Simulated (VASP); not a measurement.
# B9BrN9 in VASP: single point with PBE

Aim: the single point of B9BrN9 with PBE.

All numbers are computed with VASP 6.6.1; they aren't measurements. Logs are shortened: lines on timing, memory, paths and dates and some standing lists are left out, and cuts for length are marked.

## Step 1: The slab as given

The cell holds a slab with vacuum, 19 atoms: a = 7.530 Å, b = 7.530 Å, c = 12.000 Å, α = 90.00°, β = 90.00°, γ = 120.00°.

The cell was built by a generator and needn't be a form met in nature.

## Step 2: Single point, PBE, collinear spin, typed start

Input file INCAR:

```
SYSTEM = B9BrN9
  ALGO = Normal
  EDIFF = 1E-7
  ENCUT = 520
  GGA = PE
  ISIF = 2
  ISMEAR = 0
  ISPIN = 2
  LASPH = .True.
  LCHARG = .False.
  LORBIT = 11
  LREAL = Auto
  LWAVE = .False.
  MAGMOM = 0 0 0 0 0 0 0 0 0 0 0 0 0 0 0 0 0 0 1
  NBANDS = 58
  NELM = 150
  PREC = Accurate
  SIGMA = 0.02
```

Input file KPOINTS:

```
k-points
0
Gamma
  2 2 1
  0 0 0
```

Input file POSCAR:

```
B9BrN9
1.0
    7.5300000000      0.0000000000      0.0000000000
   -3.7650000000      6.5211710000      0.0000000000
    0.0000000000      0.0000000000     12.0000000000
B N Br
9 9 1
Direct
   -0.0094201315     -0.0024281109      0.0792197321
   -0.0119371806      0.3296455030      0.0821042489
   -0.0094136749      0.6642326626      0.0792278411
    0.3240760400     -0.0023522180      0.0786712243
    0.3251981186      0.3296414369      0.0820732146
    0.3251969335      0.6667797082      0.0820799746
    0.6571925887     -0.0023481789      0.0786734116
    0.6571938236      0.3307649347      0.0786824048
    0.6572802371      0.6642527442      0.0792763081
    0.2128847430      0.1085876100      0.0787565037
    0.2128247273      0.4420254384      0.0853652897
    0.2128899060      0.7755225421      0.0787775545
    0.5461536957      0.1086876539      0.0786292140
    0.5462568335      0.4419598497      0.0787862407
    0.5462548439      0.7755245131      0.0787842378
    0.8793012717      0.1085911672      0.0788057547
    0.8793023503      0.4419368531      0.0788312463
    0.8794894835      0.7753557920      0.0788034025
    0.2129715905      0.4421467986      0.3169515959
```

Potentials or basis: VASP PAW PBE potentials, release 64 (B, N, Br).

The run is started by

```
$ cat potpaw_PBE.64/B/POTCAR potpaw_PBE.64/N/POTCAR potpaw_PBE.64/Br/POTCAR > POTCAR
$ mpirun -np 1 vasp_std > vasp.out
```

OUTCAR:

```text
SYSTEM = B9BrN9
   EDIFF = 1E-7
   ENCUT = 520
   GGA = PE
   ISIF = 2
   ISMEAR = 0
   ISPIN = 2
   LASPH = .True.
   LORBIT = 11
   LREAL = Auto
   NELM = 150
   PREC = Accurate

 ion  position               nearest neighbor table
   1  0.991  0.998  0.079-  18 1.45  16 1.45  10 1.45
   2  0.988  0.330  0.082-  17 1.44  16 1.44  11 1.47
   3  0.991  0.664  0.079-  18 1.45  17 1.45  12 1.45
   4  0.324  0.998  0.079-  13 1.45  12 1.45  10 1.45
   5  0.325  0.330  0.082-  10 1.44  14 1.44  11 1.47
   6  0.325  0.667  0.082-  12 1.44  15 1.44  11 1.47
[... 10 lines left out ...]
  17  0.879  0.442  0.079-   2 1.44   8 1.45   3 1.45
  18  0.879  0.775  0.079-   9 1.45   1 1.45   3 1.45
  19  0.213  0.442  0.317-

  LATTYP: Found a hexagonal cell.
 ALAT       =     7.5300000000
 C/A-ratio  =     1.5936254980

  Lattice vectors:

 A1 = (   7.5300000000,   0.0000000000,   0.0000000000)
 A2 = (  -3.7650000000,   6.5211710000,   0.0000000000)
 A3 = (   0.0000000000,   0.0000000000,  12.0000000000)

Analysis of symmetry for initial positions (statically):
=====================================================================
 Subroutine PRICEL returns:
 Original cell was already a primitive cell.

 Routine SETGRP: Setting up the symmetry group for a
 hexagonal supercell.

 Subroutine GETGRP returns: Found  1 space group operations
 (whereof  1 operations were pure point group operations)
 out of a pool of 24 trial point group operations.

The static configuration has the point symmetry C_1 .

Analysis of symmetry for dynamics (positions and initial velocities):
=====================================================================
 Subroutine PRICEL returns:
 Original cell was already a primitive cell.

 Routine SETGRP: Setting up the symmetry group for a
 hexagonal supercell.

 Subroutine GETGRP returns: Found  1 space group operations
 (whereof  1 operations were pure point group operations)
 out of a pool of 24 trial point group operations.

The dynamic configuration has the point symmetry C_1 .

Analysis of structural, dynamic, and magnetic symmetry:
=====================================================================
 Subroutine PRICEL returns:
 Original cell was already a primitive cell.

 Routine SETGRP: Setting up the symmetry group for a
 hexagonal supercell.

 Subroutine GETGRP returns: Found  1 space group operations
 (whereof  1 operations were pure point group operations)
 out of a pool of 24 trial point group operations.

The overall configuration has the point symmetry C_1 .

 Subroutine INISYM returns: Found  1 space group operations
 (whereof  1 operations are pure point group operations),
 and found     1 'primitive' translations

----------------------------------------------------------------------------------------

                                     Primitive cell

  volume of cell :     589.2530

  direct lattice vectors                    reciprocal lattice vectors
     7.530000000  0.000000000  0.000000000     0.132802125  0.076673346  0.000000000
    -3.765000000  6.521171000  0.000000000     0.000000000  0.153346692  0.000000000
     0.000000000  0.000000000 12.000000000     0.000000000  0.000000000  0.083333333

  length of vectors
     7.530000000  7.529999748 12.000000000     0.153346687  0.153346692  0.083333333

  position of ions in fractional coordinates (direct lattice)
     0.990579868  0.997571889  0.079219732
     0.988062819  0.329645503  0.082104249
     0.990586325  0.664232663  0.079227841
     0.324076040  0.997647782  0.078671224
     0.325198119  0.329641437  0.082073215
[... 59 lines left out ...]
 ===========================================

 Found      4 irreducible k-points:

 Following reciprocal coordinates:
            Coordinates               Weight
  0.000000  0.000000  0.000000      1.000000
  0.500000  0.000000  0.000000      1.000000
  0.000000  0.500000  0.000000      1.000000
  0.500000  0.500000  0.000000      1.000000
   k-points           NKPTS =      4   k-points in BZ     NKDIM =      4   number of bands    NBANDS=     58
   number of dos      NEDOS =    301   number of ions     NIONS =     19
   total plane-waves  NPLWV = 282240
   dimension x,y,z NGX =    56 NGY =   56 NGZ =   90
   dimension x,y,z NGXF=   112 NGYF=  112 NGZF=  180
   ions per type =               9   9   1
   NGX,Y,Z   is equivalent  to a cutoff of  12.36, 12.36, 12.47 a.u.
   NGXF,Y,Z  is equivalent  to a cutoff of  24.73, 24.73, 24.94 a.u.
 SYSTEM =  B9BrN9
   PREC   = accura    normal or accurate (medium, high low for compatibility)
   ISTART =      0    job   : 0-new  1-cont  2-samecut
   ICHARG =      2    charge: 1-file 2-atom 10-const
   ISPIN  =      2    spin polarized calculation?
   LNONCOLLINEAR =      F non collinear calculations
   LSORBIT =      F    spin-orbit coupling
   LASPH  =      T    aspherical Exc in radial PAW
   ENCUT  =  520.0 eV  38.22 Ry    6.18 a.u.  14.00 14.00 22.31*2*pi/ulx,y,z
   NELM   =    150;   NELMIN=  2; NELMDL= -5     # of ELM steps
   EDIFF  = 0.1E-06   stopping-criterion for ELM
   LREAL  =      T    real-space projection
   EDIFFG = 0.1E-05   stopping-criterion for IOM
   NSW    =      0    number of steps for IOM
   IBRION =     -1    ionic relax: 0-MD 1-quasi-New 2-CG
   NFREE  =      0    steps in history (QN), initial steepest desc. (CG)
   ISIF   =      2    stress and relaxation
   ISYM   =      2    0-nonsym 1-usesym 2-fastsym
   POTIM  = 0.5000    time-step for ionic-motion
   TEBEG  =    0.0;   TEEND  =   0.0 temperature during run
   PSTRESS=    0.0 pullay stress
   NELECT =      79.0000    total number of electrons
   NUPDOWN=      -1.0000    fix difference up-down
   EMIN   =  10.00;   EMAX   =-10.00  energy-range for DOS
   EFERMI =   0.00;   METHOD = LEGACY
   ISMEAR =     0;   SIGMA  =   0.02  broadening in eV -4-tet -1-fermi 0-gaus
   EFERMI_NEDOS =   21; number of points for ismear=-14 and -15
   IALGO  =     38    algorithm
   IMIX   =      4    mixing-type and parameters
     AMIX     =   0.40;   BMIX     =  1.00
     AMIX_MAG =   1.60;   BMIX_MAG =  1.00
  volume/ion in A,a.u.               =      31.01       209.29
  Fermi-wavevector in a.u.,A,eV,Ry     =   0.837883  1.583369  9.551937  0.702048
  Thomas-Fermi vector in A             =   1.951846
   LORBIT       =     11    0 simple, 1 ext, 2 COOP (PROOUT), +10 PAW based schemes
   GGA     = PE    functional components
   LHFCALC =     F    Hartree Fock is set to
   AEXX    =    0.0000 exact exchange contribution
   IVDW    =     0    specifies the selected vdW correction
   LEPSILON=     F    determine dielectric tensor
   LRPA    =     F    only Hartree local field effects (RPA)
 spin polarized calculation
 Gauss-broadening in eV      SIGMA  =   0.02
  energy-cutoff  :      520.00
  volume of cell :      589.25
 maximum number of plane-waves:     15874
   NGX = 29   NGY = 29   NGZ = 45

 number of electron      78.9999997 magnetization       1.0000000

 Free energy of the ion-electron system (eV)
  ---------------------------------------------------
  ext. energy  EPLUGINS =         0.00000000
  ---------------------------------------------------
  free energy    TOTEN  =      -159.00783377 eV

  energy without entropy =     -159.00783377  energy(sigma->0) =     -159.00783377

 E-fermi :  -3.5556     XC(G=0):  -4.1248

 val. band max:       -3.6756143933   @ k =   0.0000   0.0000   0.0000
 cond. band min:      -3.1563445128   @ k =   0.5000   0.0000   0.0000
 fundamental gap:      0.5192698805
 Fermi energy:        -3.5556372961

 spin component 1

 k-point     1 :       0.0000    0.0000    0.0000
  band No.  band energies     occupation
      1     -21.3983      1.00000
      2     -19.6917      1.00000
      3     -19.4301      1.00000
      4     -19.4295      1.00000
      5     -19.4163      1.00000
      6     -19.4159      1.00000
[... 205 lines left out ...]
     50       3.7354      0.00000
     51       3.9096      0.00000
 Fermi energy:        -3.5556372961

 spin component 2

 k-point     1 :       0.0000    0.0000    0.0000
  band No.  band energies     occupation
      1     -21.3609      1.00000
      2     -19.5189      1.00000
      3     -19.4251      1.00000
      4     -19.4245      1.00000
      5     -19.4116      1.00000
      6     -19.4111      1.00000
[... 205 lines left out ...]
     50       3.8492      0.00000
     51       3.9379      0.00000
 [bands above 51 left out]

------------------------ aborting loop because EDIFF is reached ----------------------------------------

  FORCE on cell =-STRESS in cart. coord.  units (eV):
  Direction    XX          YY          ZZ          XY          YZ          ZX
  --------------------------------------------------------------------------------------
  -------------------------------------------------------------------------------------
  Total        1.2607447      1.2604900     -0.2044567      0.0021278     -0.0018122      0.0003475
  in kB        3.4279615      3.4272688     -0.5559171      0.0057854     -0.0049273      0.0009447
  external PRESSURE =       2.0997711 kB  Pullay stress =       0.0000000 kB

 VOLUME and BASIS-vectors are now :
 -----------------------------------------------------------------------------
  energy-cutoff  :      520.00
  volume of cell :      589.25
      direct lattice vectors                 reciprocal lattice vectors
     7.530000000  0.000000000  0.000000000     0.132802125  0.076673346  0.000000000
    -3.765000000  6.521171000  0.000000000     0.000000000  0.153346692  0.000000000
     0.000000000  0.000000000 12.000000000     0.000000000  0.000000000  0.083333333

 POSITION                                       TOTAL-FORCE (eV/Angst)
 -----------------------------------------------------------------------------------
      3.70321      6.50534      0.95064         0.002729     -0.000428      0.000150
      6.19900      2.14967      0.98525         0.003798     -0.000402     -0.002358
      4.95828      4.33157      0.95073        -0.002378      0.003722      0.002670
     -1.31585      6.50583      0.94405        -0.004659      0.000734     -0.000246
      1.20764      2.14965      0.98488        -0.003247      0.000907     -0.003604
     -0.06169      4.34818      0.98496         0.000926     -0.005873     -0.002711
[... 11 lines left out ...]
      3.70334      5.05623      0.94564         0.000208      0.000392     -0.000837
     -0.06101      2.88331      3.80342         0.003023     -0.000786      0.002104
 -----------------------------------------------------------------------------------
    total drift:                                0.000181     -0.006880      0.001231

  FREE ENERGIE OF THE ION-ELECTRON SYSTEM (eV)
  ---------------------------------------------------
  free  energy   TOTEN  =      -159.0078337692 eV

  energy  without entropy=     -159.0078337692  energy(sigma->0) =     -159.00783377

 total charge

# of ion       s       p       d       tot
------------------------------------------
    1        0.740   1.413   0.000   2.154
    2        0.741   1.412   0.000   2.153
    3        0.740   1.413   0.000   2.154
    4        0.741   1.418   0.000   2.159
    5        0.741   1.412   0.000   2.152
    6        0.741   1.412   0.000   2.153
[... 11 lines left out ...]
   18        1.224   2.788   0.000   4.012
   19        1.625   3.110   0.004   4.739
--------------------------------------------------
tot         19.320  40.908   0.004  60.232

 magnetization (x)

# of ion       s       p       d       tot
------------------------------------------
    1       -0.000   0.000   0.000   0.000
    2       -0.001   0.000   0.000  -0.001
    3       -0.000   0.000   0.000   0.000
    4       -0.000  -0.001   0.000  -0.001
    5       -0.001   0.000   0.000  -0.001
    6       -0.001   0.000   0.000  -0.001
[... 11 lines left out ...]
   18        0.000   0.007   0.000   0.008
   19        0.018   0.491   0.001   0.510
--------------------------------------------------
tot          0.025   0.678   0.001   0.704
```

Wall time 8.8 min (1 thread of Intel Xeon Platinum 8559C (Emerald Rapids), shared host); peak memory 0.87 GiB.

Results:

```
Free energy                                           : -159.0078 eV
Largest force                                         : 0.007 eV/Å
Band gap on the k mesh                                : 0.52 eV, indirect (least direct gap 0.60 eV)
Net moment                                            : 1.00 μB per cell
Site moments                                          : B +0.00, -0.00; N +0.00, +0.16, +0.01; Br +0.51 μB
Valence electrons inside the program's atomic spheres : B 2.15, 2.16; N 4.02, 3.96, 4.01; Br 4.74
```

Forces in eV/Å, atoms in the order of the input:
```
B    0.003  0.000  0.000
B    0.004  0.000 -0.002
B   -0.002  0.004  0.003
B   -0.005  0.001  0.000
B   -0.003  0.001 -0.004
B    0.001 -0.006 -0.003
B    0.000 -0.002  0.003
B   -0.004  0.003  0.002
B    0.000  0.000 -0.007
N    0.002  0.000  0.002
N   -0.001 -0.001  0.005
N    0.000  0.002  0.000
N   -0.002  0.000 -0.003
N    0.002 -0.004  0.003
N   -0.001  0.003  0.003
N    0.002  0.000  0.000
N    0.001  0.002 -0.002
N    0.000  0.000 -0.001
Br   0.003 -0.001  0.002
```

Caveat: the k mesh is coarse (spacing up to 0.48 Å⁻¹), so the values aren't converged.
